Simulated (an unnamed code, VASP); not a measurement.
# SnSeS (1T-SnSSe, 1 layer) in two plane-wave programs

One calculation is typed for both programs; each brings its own data sets. How far apart do they land? Of the first pair: The structure shown is the start of the unnamed-code relaxation below; VASP solves that cell, so the two are compared at the walk's first step.

Method: plane waves, with VASP 6.6.1 beside it; PBE, in the unnamed code.

## 1. Set-up

The cell holds 3 atoms: 1 Se, 1 Sn and 1 S. Its edges and angles: a = 3.785 Å, b = 3.785 Å, c = 17.048 Å, α = 90.0°, β = 90.0°, γ = 120.0°. Vacuum lies along c.

## 2. The unnamed code: relaxation, PBE

The unnamed code runs on its default PAW (the set named soft_2) files.

The two programs are compared at the cell with which this relaxation starts, whose forces are those of its first step.

Input file input.yaml:

```yaml
crystal:
  lattice:
    - [3.785, 0.0, 0.0]
    - [-1.8925, 3.2779061533, 0.0]
    - [0.0, 0.0, 17.04787102]
  atoms:
    - { symbol: Se, position: [0.6666666667, 0.3333333333, 0.4399376316] }
    - { symbol: Sn, position: [0.0, 0.0, 0.5075967444] }
    - { symbol: S, position: [0.3333333333, 0.6666666667, 0.5600623684] }
kpoints:
  mp_grid: { grid: [12, 12, 1] }
hamiltonian:
  xc: pbe
scf:
  occupations: { method: fermi_dirac, width: 0.05 }
  convergence: { dr2_threshold: 1.0e-08 }
efield:
  axis: 3
  dipole_correction: true
  ramp_position: 0.97
  ramp_width: 0.04
relax:
  f_tol: 0.01
  cell: { fix: [c, alpha, beta] }
output:
  write_potential: true
  write_density: true
  volumetric_format: npy
```

Started as:

```console
> dft run input.yaml --threads 2 --pin off --max-ram 4096MiB --backend cpu --events-out ev --progress --plain --runs-dir out
```

Numbers of over 12 decimals in the logs are rounded to 6 here.

Output:

```text
Warning: relax.cell: scf.convergence.dr2_threshold = 1e-8 eV is looser than the 3e-10 eV advised for a relaxation that steers and ends on the stress (1e-10 eV for each atom of the cell: 3). What an SCF threshold leaves in a stress goes as its square root, and in the free energy as the threshold itself, and one threshold admits the most on a small cell: [figures from the program's tests cut] Set scf.convergence.dr2_threshold to 3e-10 eV or tighter. The threshold is an SCF's pass mark: one that does not reach it within its budget of iterations ends unconverged, or closes short of it on a stop that the run arms, and scf.convergence.dr2_threshold's page says what that costs each kind of run
Engine: dft, aarch64-unknown-linux-gnu
Pseudopotentials: kind: paw
Pseudopotential: Se, paw, valence charge 16, recommended cutoff 420 eV (normal), Se.paw
Pseudopotential: Sn, paw, valence charge 14, recommended cutoff 420 eV (normal), Sn.paw
Pseudopotential: S, paw, valence charge 6, recommended cutoff 420 eV (normal), S.paw
Functional definition: PBE
  parameter kappa = 0.804
  parameter beta = 0.066725
  exchange = pbe_x(kappa = kappa, mu = beta*pi^2/3)
  correlation = pbe_c(beta = beta)
Crystal: 3 atoms, lattice volume = 211.511 Å³
Basis set: ecut = 420 eV, 4161 PW (Γ), exchange–correlation on 54×54×240 points (8 copies of the dense FFT grid, shifted against one another)
Bands: 22, of which v1, the nominal top of the filled ones, is band 18 counted from 1 (17 counted from 0)
Symmetry: 6 space group operations
Space group: P3m1 (ITA 156), of the structure as read, at distance tolerance 6.0e-5 Å
k-points: 19 of 144 (time reversal used)
Non-local potential: Se, projectors of the file, l = 0: 2, l = 1: 2, l = 2: 3, l = 3: 1
Non-local potential: Sn, projectors of the file, l = 0: 2, l = 1: 2, l = 2: 2, l = 3: 2
Non-local potential: S, projectors of the file, l = 0: 2, l = 1: 2, l = 2: 2
PAW form: soft (Blöchl's): semilocal exchange-correlation on the pseudo side does not see the compensation charge
PAW one-centre angular grid: Se, 590 points (default); XC on 64 Gauss nodes
PAW one-centre angular grid: Sn, 590 points (default); XC on 64 Gauss nodes
PAW one-centre angular grid: S, 110 points (default); XC on 64 Gauss nodes
Initial density: superposition of atomic densities (neutral atoms: chi_scale 0, normalization atom), corrected by the library's trained network
Initial wavefunctions: pseudopotential atomic-orbital guess
Functional: x = pbe(κ = 0.804, μ = 0.219515), c = pbe(β = 0.066725)
SCF iter   1: F=—  HF=-12393.689138 eV  |F-HF|=—  |Δ(HF+E_count)|=         —  Δρ=2.45e-3  dr2=2.44e-2  ethr=1.77e-3  p=0.027 e·Å  D=2.29e-2 V/Å  ΔV_dip=-0.39 eV  dr2_dipole=8.27e-4  V_vac-E_F(+/−)=5.14/5.54 eV  ⟨swp⟩=9.9  Hψ=2711  notcnv=0
efield: sawtooth ramp at fractional position 0.9700 (set: `efield.ramp_position`, or a place that a band, a saddle search or an elastic batch's reference lends), width 0.0400; the density the first Hamiltonian is built on has a dipole p = 0.027 e·Å; the dipole correction subtracts the counter field D = 2.29e-2 V/Å, which shifts the + side's vacuum level by -0.39 eV against the − side's; the planar-averaged density in the ramp window peaks in size at 2.5e-5 e/Å³
preconditioner: auto → Resta (q_TF=auto, 2.031 Å⁻¹)  ε∞=1.6  [insulator: Δε(μ)=1.255 eV  Ē_g=16.724 eV  σ=0.050 eV  W_gap=1.00  n_scr=28 (ndim 8)  ℏωp=13.0 eV  f_vac=0.675  D(μ)=0.00/eV (n_scr^D=0)  ε∞_Penn≈1.6  vacuum switching on, ρ_ref=2.0e-2 e/Å³]
SCF iter   2: F=—  HF=-12393.679964 eV  |F-HF|=—  |Δ(HF+E_count)|=   9.17e-3  Δρ=8.55e-4  dr2=3.75e-3  ethr=6.79e-5  p=0.011 e·Å  D=9.21e-3 V/Å  ΔV_dip=-0.16 eV  dr2_dipole=4.73e-4  V_vac-E_F(+/−)=5.14/5.30 eV  ⟨swp⟩=2.3  Hψ=786  notcnv=0
SCF iter   3: F=—  HF=-12393.680028 eV  |F-HF|=—  |Δ(HF+E_count)|=   6.39e-5  Δρ=5.01e-4  dr2=2.68e-3  ethr=1.04e-5  p=0.020 e·Å  D=1.70e-2 V/Å  ΔV_dip=-0.29 eV  dr2_dipole=8.03e-4  V_vac-E_F(+/−)=5.07/5.36 eV  ⟨swp⟩=2.7  Hψ=724  notcnv=0
SCF iter   4: F=—  HF=-12393.679662 eV  |F-HF|=—  |Δ(HF+E_count)|=   3.66e-4  Δρ=2.44e-4  dr2=1.34e-4  ethr=7.44e-6  p=0.012 e·Å  D=1.05e-2 V/Å  ΔV_dip=-0.18 eV  dr2_dipole=1.60e-6  V_vac-E_F(+/−)=5.13/5.30 eV  ⟨swp⟩=2.1  Hψ=518  notcnv=0
SCF iter   5: F=—  HF=-12393.679833 eV  |F-HF|=—  |Δ(HF+E_count)|=   1.72e-4  Δρ=4.18e-5  dr2=3.50e-6  ethr=3.71e-7  p=0.011 e·Å  D=9.52e-3 V/Å  ΔV_dip=-0.16 eV  dr2_dipole=3.04e-7  V_vac-E_F(+/−)=5.14/5.30 eV  ⟨swp⟩=2.6  Hψ=630  notcnv=0
[...]
SCF 6 converged in 7 iterations: F = -12396.390918 eV  dr2 = 6.07e-10
relax step   6: F+E_penalty+E_count = -12396.39091754 eV  Δ(F+E_penalty+E_count) = -1.615e-3 eV  max|allowed force component| = 1.603e-2 eV/Å  Δτ_max = 0.0054 Å  P = -0.034 GPa  Ω = 212.289 Å³  energy of the carried Pulay correction = -1.144e-4 eV  fix = [c, alpha, beta]  reactions: c +0.027 GPa  (7 SCF iters, accepted)
[...]
relax step   7: F+E_penalty+E_count = -12396.39116964 eV  Δ(F+E_penalty+E_count) = -2.521e-4 eV  max|allowed force component| = 4.956e-3 eV/Å  Δτ_max = 0.0028 Å  P = +0.006 GPa  Ω = 211.635 Å³  energy of the carried Pulay correction = -1.828e-5 eV  fix = [c, alpha, beta]  reactions: c +0.014 GPa  (6 SCF iters, accepted)
[...]
relax step   8: F+E_penalty+E_count = -12396.39117835 eV  Δ(F+E_penalty+E_count) = -8.716e-6 eV  max|allowed force component| = 4.954e-3 eV/Å  Δτ_max = 0.0000 Å  P = -0.005 GPa  Ω = 211.635 Å³  fix = [c, alpha, beta]  reactions: c +0.003 GPa  stress off target by 8.81e-3 GPa on what of the cell is left free  SCF on the basis re-selected at this cell (its energy is not comparable with the rows above)  (3 SCF iters)
basis re-selected at this cell: Δ(F+E_penalty+E_count) = -8.716e-6 eV, ΔP = -0.011 GPa vs the last step (what re-selecting the basis moved, of the pressure what is left beyond the Pulay correction that the steps carried, after the strain that the cell walked since its last selection, with what the two solves' SCF thresholds leave and, on support functions, any second-order correction that the steps lacked; it is no m [...]
SCF converged after 3 iterations
Free energy (F): -12396.391178 eV
Harris-Foulkes:  -12396.391178 eV  (|F-HF|=4.91e-11)
Internal energy: -12396.391173 eV  (E = F + TS)
E sigma→0 (E₀):  -12396.391176 eV
Entropy (-TS):   -0.000006 eV (-0.002 meV/atom)
Fermi energy:    -1.064143 eV
Dipole field:    D = -0.019704 V/Å  (p = -0.023045 e·Å, saw-weighted, corrected)
Work function:   Φ+ = 5.9073 eV   Φ− = 5.5714 eV
Levels:          The Fermi level and band energies are counted from a zero that moves with the ramp; work functions are not
--- Per-component energies (eV) ---
  E_band       = -811.688359
  E_kinetic    = 410.951207
  E_local      = -18521.183973  (includes V_loc(G=0)·N_el)
  E_nonlocal   = -597.910049
  E_hartree    = 9162.564801
  E_xc         = -581.403009
  E_vxc        = -278.829072  (∫ρ·V_xc dr)
  E_paw        = -6653.323383  (= ΣΔE_a)
  E_vpaw       = -149.696783  (= ΣTr[D̂ρ^β])
  E_aug_tail   = -0.000608  (compensation charges beyond the density's cutoff)
  E_efield     = 0.000227  (sawtooth field / dipole correction)
  E_vefield    = -0.147538  (∫n·V_field dr)
  E_ewald      = 4383.913613
  E_smearing   = -0.000006  (= −TS)
  E_closure    = 0.000000  (closes the sum)
  Σ components = -12396.391178   (vs F -12396.391178, Δ=0.00e0)
--- Forces (eV/Å), atoms counted from 1 ---
  atom   1  Se     0.00000000    -0.00000000     0.00092345
  atom   2  Sn     0.00000000    -0.00000000    -0.00495465
  atom   3  S      0.00000000     0.00000000     0.00402955
  max |Σ_I F_I| component: 1.65e-6 eV/Å
--- Stress (GPa, compression-positive) ---
       -0.008814       0.000000       0.000000
        0.000000      -0.008814       0.000000
        0.000000       0.000000       0.003396
  P = ⅓ Tr σ = -0.0047 GPa (-0.047 kbar)
--- Band table (eV; the first three rows and the last of 19) ---
  k-point 0: bands = [... 14 lower, -2.4715, -2.4715, -1.5733, -1.5733, 0.0827, 1.7018, 3.2235, 3.2235]
  k-point 1: bands = [... 14 lower, -2.6217, -2.6039, -2.0026, -1.5797, 0.4168, 2.1203, 3.0772, 3.3849]
  k-point 2: bands = [... 14 lower, -2.9660, -2.7943, -2.4996, -1.6336, 0.6986, 2.4633, 3.4945, 3.7688]
  k-point 18: bands = [... 14 lower, -5.1028, -4.8162, -2.4921, -2.3527, 0.4472, 3.9069, 4.0199, 5.1456]
--- Relaxed structure (7 steps of the walk, 7 accepted, 1 SCFs on fresh bases) ---
  F+E_penalty+E_count = -12396.39117835 eV   max|allowed force component| = 4.954e-3 eV/Å   (the final SCF, on the basis selected at the relaxed cell)
  cell:  # Å, volume = 211.6350 Å³
    - [3.786111, 0, 0]
    - [-1.893055, 3.278868, 0]
    - [0, 0, 17.04787102]
  atoms:
    - { symbol: Se, position: [0.666667, 0.333333, 0.410884] }
    - { symbol: Sn, position: [-1.1381793888416692e-18, 0, 0.505626] }
    - { symbol: S, position: [0.333333, 0.666667, 0.591088] }
```

Run time: 53 s. Hardware: 2 threads of Arm Neoverse N1, shared host; peak memory 0.49 GiB.

Reading the cycles: dr2 is the Hartree energy of the density residual (eV), the measure of convergence; HF is the Harris–Foulkes estimate of the energy, which meets the free energy F at convergence.

## 3. VASP: single point, PBE, start cell, pair 1

The same cell, functional, mesh and smearing now go to VASP, with its own data sets.

Lines of VASP's logs that name or quote its potential files are left out.

Input file INCAR:

```
SYSTEM = SnSeS
PREC = Accurate
ENCUT = 400
EDIFF = 1E-06
NELM = 120
ISMEAR = -1
SIGMA = 0.05
LREAL = .FALSE.
ALGO = Normal
GGA = PE
NBANDS = 19
LORBIT = 11
LWAVE = .FALSE.
LCHARG = .FALSE.
ISIF = 2
LDIPOL = .TRUE.
IDIPOL = 3
DIPOL = 0.5 0.5 0.503
LVHAR = .TRUE.
LASPH = .TRUE.
GGA_COMPAT = .FALSE.
EFERMI = MIDGAP
NELMDL = -8
```

Input file POSCAR:

```
SnSeS
1.0
    3.7850000000      0.0000000000      0.0000000000
   -1.8925000000      3.2779060000      0.0000000000
    0.0000000000      0.0000000000     17.0478710000
Se Sn S
1 1 1
Direct
    0.6666666158      0.3333332316      0.4399376321
    0.0000000000      0.0000000000      0.5075967550
    0.3333333842      0.6666667684      0.5600623679
```

Input file KPOINTS:

```
Automatic mesh
0
Gamma
12 12 1
0 0 0
```

The projector-augmented-wave data sets are Se, Sn_d and S (PBE family, release 64).

Started as:

```console
> mpirun -np 1 vasp_std
```

Output:

```text
[banner, memory and clock lines left out]
running    1 mpi-ranks, on    1 nodes
 distrk:  each k-point on    1 cores,    1 groups
 distr:  one band on    1 cores,    1 groups

 POSCAR found type information on POSCAR SeSnS
 POSCAR found :  3 types and       3 ions
 LDA part: xc-table for (Slater+PW92), standard interpolation
 POSCAR, INCAR and KPOINTS ok, starting setup
 FFT: planning ... GRIDC
 FFT: planning ... GRID_SOFT
 FFT: planning ... GRID
 WAVECAR not read
 entering main loop
       N       E                     dE             d eps       ncg     rms          rms(c)
DAV:   1     0.187656368190E+03    0.18766E+03   -0.10493E+04   802   0.984E+02
DAV:   2     0.101453137341E+02   -0.17751E+03   -0.17201E+03   937   0.242E+02
DAV:   3    -0.983494776268E+01   -0.19980E+02   -0.19902E+02   922   0.100E+02
DAV:   4    -0.104376995201E+02   -0.60275E+00   -0.60218E+00  1032   0.193E+01
DAV:   5    -0.104468097409E+02   -0.91102E-02   -0.91092E-02  1062   0.221E+00
DAV:   6    -0.104470882744E+02   -0.27853E-03   -0.27853E-03  1098   0.306E-01
DAV:   7    -0.104470942304E+02   -0.59560E-05   -0.59563E-05  1108   0.378E-02
DAV:   8    -0.104470943282E+02   -0.97772E-07   -0.97649E-07   890   0.554E-03    0.111E+01
DAV:   9    -0.985707081131E+01    0.59002E+00   -0.10827E+00  1055   0.121E+01    0.748E+00
DAV:  10    -0.980161225862E+01    0.55459E-01   -0.80310E-01   983   0.687E+00    0.110E+00
DAV:  11    -0.977612976274E+01    0.25482E-01   -0.17118E-01   960   0.453E+00    0.614E-01
DAV:  12    -0.977682906156E+01   -0.69930E-03   -0.73404E-03   841   0.616E-01    0.246E-01
DAV:  13    -0.977681366349E+01    0.15398E-04   -0.15794E-03  1069   0.558E-01    0.156E-01
DAV:  14    -0.977683803528E+01   -0.24372E-04   -0.46039E-04   874   0.161E-01    0.796E-02
[...]
DAV:  18    -0.977699798144E+01   -0.57496E-04   -0.60677E-06   749   0.114E-02    0.523E-03
DAV:  19    -0.977702582204E+01   -0.27841E-04   -0.69489E-06   741   0.919E-03    0.419E-03
DAV:  20    -0.977704007178E+01   -0.14250E-04   -0.63401E-07   832   0.378E-03    0.189E-03
DAV:  21    -0.977705440460E+01   -0.14333E-04   -0.23876E-07   794   0.260E-03    0.263E-03
DAV:  22    -0.977706353621E+01   -0.91316E-05   -0.20982E-07   769   0.200E-03    0.119E-03
DAV:  23    -0.977706858173E+01   -0.50455E-05   -0.11222E-07   791   0.133E-03    0.147E-03
DAV:  24    -0.977707000593E+01   -0.14242E-05   -0.33541E-08   785   0.726E-04    0.353E-04
DAV:  25    -0.977707030301E+01   -0.29708E-06   -0.65069E-09   743   0.415E-04
   1 F= -.97770703E+01 E0= -.97770702E+01  d E =-.217554E-06
```

(Part 1 of 2 ends here.)

[Lines on the potential files, build, host, timing and source positions are cut from VASP's logs without a mark.]

[Logs are printed without paths, hosts, clocks, repeated set-up lines and the standing remarks that a program may print on its own settings, such as how far it seeks lower states.]

[Hosts, paths, dates, database ids (printed as entryN), source tags and the programs' standing remarks are cut or masked in the printed files.]

[VASP runs that did not converge can be left out without a line of their own.]
